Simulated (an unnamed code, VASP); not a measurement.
# Te2Mo in two plane-wave programs, part 2 of 2

One calculation is typed for both programs; each brings its own data sets. How far apart do they land? The cell is taken from a series of runs on this material, whose earlier steps may have relaxed, scaled, displaced or heated it; both programs get it as it stands.

VASP 6.6.1 and the unnamed code.

So far: The starting structure; VASP: zone-centre phonons, PBEsol.

## (3) the unnamed code: zone-centre phonons, PBEsol

Level of this step: the unnamed code beside VASP: Kohn-Sham DFT, plane waves, PBEsol (unnamed code).

The unnamed code runs on its PAW soft_1 files.

The same cell, functional, mesh and smearing now go to the unnamed code, which takes its cutoff from its data sets.

Input file input.yaml:

```yaml
crystal:
  lattice:
    - [3.3610107705, 0.0, 0.0]
    - [-1.6805053853, 2.9107207097, 0.0]
    - [0.0, 0.0, 30.424]
  atoms:
    - { symbol: Mo, position: [0.0, 0.0, 0.328687878] }
    - { symbol: Te, position: [0.3333333333, 0.6666666667, 0.3909668739] }
    - { symbol: Te, position: [0.6666666667, 0.3333333333, 0.2664088821] }
  periodic: [true, true, false]
kpoints:
  mp_grid: { grid: [15, 15, 1] }
hamiltonian:
  xc: pbesol
  pseudopotentials: { kind: paw, paw: { folder: soft_1 }, xc_functional: pbe }
scf:
  occupations: { method: methfessel_paxton, width: 0.2 }
output:
  eigenvalues: true
phonons:
  method: dfpt
```

Command:

```sh
$ dft run input.yaml --threads 4 --pin off --max-ram 16384MiB --backend cpu --events-out ev --progress --plain --runs-dir out
```

Numbers of over 12 decimals in the logs are rounded to 6 here.

The log of the run:

```text
Warning: crystal.symmetry: narrowed to the stabiliser of the run's FFT grids — unitary ops 12 → 6. A phonons.method: dfpt run fills in the rows of the dynamical matrix that it does not solve by its symmetry operations, which is exact only for operations that map its FFT grids onto themselves: filled in by any other, the frequencies could depend on the order in which like atoms are typed, or, by more than the grids' own error, on where the crystal sits among the grids' points. Excluded: 6 operations. The run can therefore solve more perturbations, solve them on more k-points, or both, and cost more. [rest of the remark cut]
Engine: dft, aarch64-unknown-linux-gnu
Pseudopotentials: kind: paw
Pseudopotential: Mo, paw, valence charge 14, recommended cutoff 420 eV (normal), soft_1/Mo.paw
Pseudopotential: Te, paw, valence charge 16, recommended cutoff 420 eV (normal), soft_1/Te.paw
Functional definition: PBEsol
  exchange = pbesol_x
  correlation = pbesol_c
Crystal: 3 atoms, lattice volume = 297.637 Å³
Basis set: ecut = 420 eV, 5885 PW (Γ), exchange–correlation on 48×48×432 points (8 copies of the dense FFT grid, shifted against one another)
Bands: 28, of which v1, the nominal top of the filled ones, is band 23 counted from 1 (22 counted from 0)
Symmetry: 12 space group operations
k-points: 64 of 225 (irreducible under 2 space group operations, time reversal used)
Non-local potential: Mo, projectors of the file, l = 0: 3, l = 1: 2, l = 2: 2, l = 3: 1
Non-local potential: Te, projectors of the file, l = 0: 2, l = 1: 2, l = 2: 2, l = 3: 1
PAW form: soft (Blöchl's): semilocal exchange-correlation on the pseudo side does not see the compensation charge
PAW frozen core: Mo, regenerated for the run's functional, and the local potential with it (the file was generated under x = pbe(κ = 0.804, μ = 0.219515), c = pbe(β = 0.066725))
PAW frozen core: Te, regenerated for the run's functional, and the local potential with it (the file was generated under x = pbe(κ = 0.804, μ = 0.219515), c = pbe(β = 0.066725))
PAW one-centre angular grid: Mo, 590 points (default); XC on 64 Gauss nodes
PAW one-centre angular grid: Te, 590 points (default); XC on 64 Gauss nodes
Initial density: superposition of atomic densities (neutral atoms: chi_scale 0, normalization atom)
Initial wavefunctions: pseudopotential atomic-orbital guess
Functional: x = pbesol(κ = 0.804, μ = 0.123457), c = pbesol(β = 0.046)
SCF iter   1: F=—  HF=-18701.671861 eV  |F-HF|=—  |Δ(HF+E_count)|=         —  Δρ=2.32e-2  dr2=2.26e0  ethr=3.10e-3  ⟨swp⟩=15.9  Hψ=13853  notcnv=0
preconditioner: auto → LDOS  [insulator: Δε(μ)=0.154 eV  Ē_g=7.858 eV  σ=0.200 eV  W_gap=0.51  n_scr=18 (ndim 8)  ℏωp=9.1 eV  f_vac=0.733  D(μ)=0.45/eV (n_scr^D=4)  ε∞_Penn≈2.4  β→1.0]
SCF iter   2: F=—  HF=-18701.909793 eV  |F-HF|=—  |Δ(HF+E_count)|=   2.38e-1  S|Δr|=    0.00e0  Δρ=2.85e-2  dr2=3.69e0  ethr=3.10e-3  ⟨swp⟩=4.6  Hψ=5127  notcnv=0  defer=12
SCF iter   3: F=—  HF=-18700.957441 eV  |F-HF|=—  |Δ(HF+E_count)|=   9.52e-1  S|Δr|=    0.00e0  Δρ=2.07e-3  dr2=1.38e-2  ethr=3.10e-3  ⟨swp⟩=3.9  Hψ=5183  notcnv=0  defer=12
SCF iter   4: F=—  HF=-18700.955578 eV  |F-HF|=—  |Δ(HF+E_count)|=   1.86e-3  S|Δr|=    0.00e0  Δρ=1.27e-3  dr2=2.56e-2  ethr=2.99e-5  ⟨swp⟩=4.5  Hψ=5126  notcnv=0  defer=7
SCF iter   5: F=—  HF=-18700.952894 eV  |F-HF|=—  |Δ(HF+E_count)|=   2.68e-3  S|Δr|=    0.00e0  Δρ=2.02e-4  dr2=2.49e-4  ethr=2.99e-5  ⟨swp⟩=2.6  Hψ=2521  notcnv=0  defer=7
SCF iter   6: F=—  HF=-18700.952974 eV  |F-HF|=—  |Δ(HF+E_count)|=   8.04e-5  S|Δr|=    0.00e0  Δρ=1.00e-4  dr2=2.85e-5  ethr=5.41e-7  ⟨swp⟩=3.6  Hψ=4072  notcnv=0  defer=7
SCF iter   7: F=—  HF=-18700.952966 eV  |F-HF|=—  |Δ(HF+E_count)|=   8.61e-6  S|Δr|=    0.00e0  Δρ=2.83e-5  dr2=1.57e-6  ethr=6.20e-8  ⟨swp⟩=3.4  Hψ=3947  notcnv=0  defer=7
SCF iter   8: F=—  HF=-18700.952956 eV  |F-HF|=—  |Δ(HF+E_count)|=   9.45e-6  S|Δr|=    0.00e0  Δρ=1.14e-5  dr2=5.40e-7  ethr=3.41e-9  ⟨swp⟩=3.7  Hψ=4219  notcnv=0  defer=7
SCF iter   9: F=—  HF=-18700.952956 eV  |F-HF|=—  |Δ(HF+E_count)|=   6.76e-8  S|Δr|=    0.00e0  Δρ=1.57e-6  dr2=9.05e-9  ethr=1.17e-9  ⟨swp⟩=3.2  Hψ=4068  notcnv=0  defer=7
SCF iter  10: F=—  HF=-18700.952956 eV  |F-HF|=—  |Δ(HF+E_count)|=  4.33e-10  S|Δr|=    0.00e0  Δρ=5.67e-7  dr2=1.06e-9  ethr=1.97e-11  ⟨swp⟩=3.9  Hψ=4043  notcnv=0  defer=7
SCF iter  11: F=-18700.952956 eV  HF=-18700.952956 eV  |F-HF|=0.00e0  |Δ(HF+E_count)|=  1.20e-10  S|Δr|=    0.00e0  Δρ=4.40e-8  dr2=5.82e-12  ethr=1.00e-12  ⟨swp⟩=17.7  Hψ=18164  notcnv=0
SCF 1 converged in 11 iterations: F = -18700.952956 eV  dr2 = 5.82e-12
  greatest PAW one-centre occupation: 0.998 electrons in one spin orbital (limit 2), on the Mo atom at site 0 (counted from 0), in its partial waves of l = 0
DFPT response loops at Γ: preconditioner auto → none (partly filled bands, converged f_vac=0.738); β = 0.50; Broyden in place of MSR1
SCF converged after 11 iterations
Stability not checked: this state was not tested for a lower state beside it, because cold or Methfessel-Paxton smearing, or corrected tetrahedra, fill the levels in a way that the test cannot read (fill_not_monotonic; see scf.lower_state_search)
Free energy (F): -18700.952956 eV
Harris-Foulkes:  -18700.952956 eV  (|F-HF|=0.00e0)
Internal energy: -18700.961383 eV  (E = F + TS)
E sigma→0 (E₀):  -18700.955063 eV
Entropy (-TS):   0.008427 eV (2.809 meV/atom)
Fermi energy:    -4.257639 eV
--- Per-component energies (eV) ---
  E_band       = -1361.886585
  E_kinetic    = 771.078305
  E_local      = -115191.360528  (includes V_loc(G=0)·N_el)
  E_nonlocal   = 289.244078
  E_hartree    = 57074.657256
  E_xc         = -419.381999
  E_vxc        = -424.527950  (∫ρ·V_xc dr)
  E_paw        = -12343.106873  (= ΣΔE_a)
  E_vpaw       = -955.635194  (= ΣTr[D̂ρ^β])
  E_aug_tail   = 0.000217  (compensation charges beyond the density's cutoff)
  E_ewald      = 51116.949239
  E_core_change = 0.958922  (= ΣΔE_core)
  E_smearing   = 0.008427  (= −TS)
  E_closure    = 0.000000  (closes the sum)
  Σ components = -18700.952956   (vs F -18700.952956, Δ=0.00e0)
--- Band table (eV; the first three rows and the last of 64) ---
  k-point 0: bands = [... 19 lower, -6.4253, -5.9225, -4.8332, -4.8332, -2.1165, -2.1165, -0.6975 (-0.7000°), -0.4609, ... 1 higher]
  k-point 1: bands = [... 19 lower, -6.3781, -5.9070, -4.9456, -4.9139, -2.4991, -2.1208, -0.6690 (-0.6692°), -0.5999, ... 1 higher]
  k-point 2: bands = [... 19 lower, -6.3119, -5.9306, -5.3018, -5.0835, -3.1761, -2.1922, -1.6089 (-1.6089°), -0.5453, ... 1 higher]
  k-point 63: bands = [... 19 lower, -7.7891, -7.5376, -6.7568, -4.4798, -4.0827, -3.0249, -2.5971, -1.0571, ... 1 higher]
  ° read free of the cell's end (the report's vacuum.weakly_bound_levels)
--- Phonons (Γ-DFPT): 6 representative perturbations + reference, on 64 of 225 k-points (Σ response iterations 26) ---
  ASR residual: 9.559e-5 → 0.000e0 eV/Å²; symmetrization residual: 2.773e-5 eV/Å²
  The last average, over the group as it would stand without the narrowing to the FFT grids, took up to 5.770e-7 eV/Å² of the zone centre's force constants
  ASR residual per site (eV/Å²): 9.56e-5 5.65e-5 5.80e-5
  Γ frequencies (cm⁻¹): 0.00 0.00 0.00 112.81 112.81 166.86 185.67 185.67 247.20
  non-analytic LO–TO correction: not included (Born effective charges unavailable; polar crystals: no LO–TO splitting at Γ)
```

The job ended after 1.9 min (4 threads of Arm Neoverse V1, shared host; peak memory 2 GiB).

The column dr2 measures how far the density is from self-consistency, as an energy; F and HF (Harris–Foulkes) agree once it is small.

## (4) Side by side

Known differences besides the potentials themselves: the unnamed code cuts the interaction across the vacuum, VASP repeats the sheet without a dipole correction; the data sets hold 46 valence electrons in the unnamed code (on its PAW soft_1 files) and 26 in VASP; the cutoff is 420 eV in the unnamed code and 500 eV in VASP; the unnamed code makes its cores anew for this functional, VASP keeps those of its PBE data sets. Total energies have different zeros and are not compared.

Both answers:

```
                  quantity  unnamed  VASP  difference
optical mode 1 to 2 (cm⁻¹)   112.8  112.8     +0.03 %
     optical mode 3 (cm⁻¹)   166.9  167.4     -0.34 %
optical mode 4 to 5 (cm⁻¹)   185.7  185.6     +0.03 %
     optical mode 6 (cm⁻¹)   247.2  248.1     -0.37 %
```

Modes are paired by rising frequency, not by their patterns, so a pair may set unlike modes beside each other; they are those without the splitting of longitudinal modes. Where the cell holds vacuum, a pressure given here is an average over it and none of the material.

## (5) Summary of results

- r.m.s. difference of the optical zone-centre modes, each program's sorted by frequency (zone-centre phonons, PBEsol): 0.44 cm⁻¹

The r.m.s. difference of the optical zone-centre modes, each program's sorted by frequency is 0.44 cm⁻¹ (zone-centre phonons, PBEsol). The data sets hold unlike numbers of valence electrons (46 in the unnamed code and 26 in VASP), so part of the differences may come from the potentials. How closely two codes agree says nothing of how well the functional describes the real material.

[Lines on the potential files, build, host, timing and source positions are cut from VASP's logs without a mark.]

[Logs are printed without paths, hosts, clocks, repeated set-up lines and the standing remarks that a program may print on its own settings, such as how far it seeks lower states.]

[Hosts, paths, dates, database ids (printed as entryN), source tags and the programs' standing remarks are cut or masked in the printed files.]

[VASP runs that did not converge can be left out without a line of their own.]
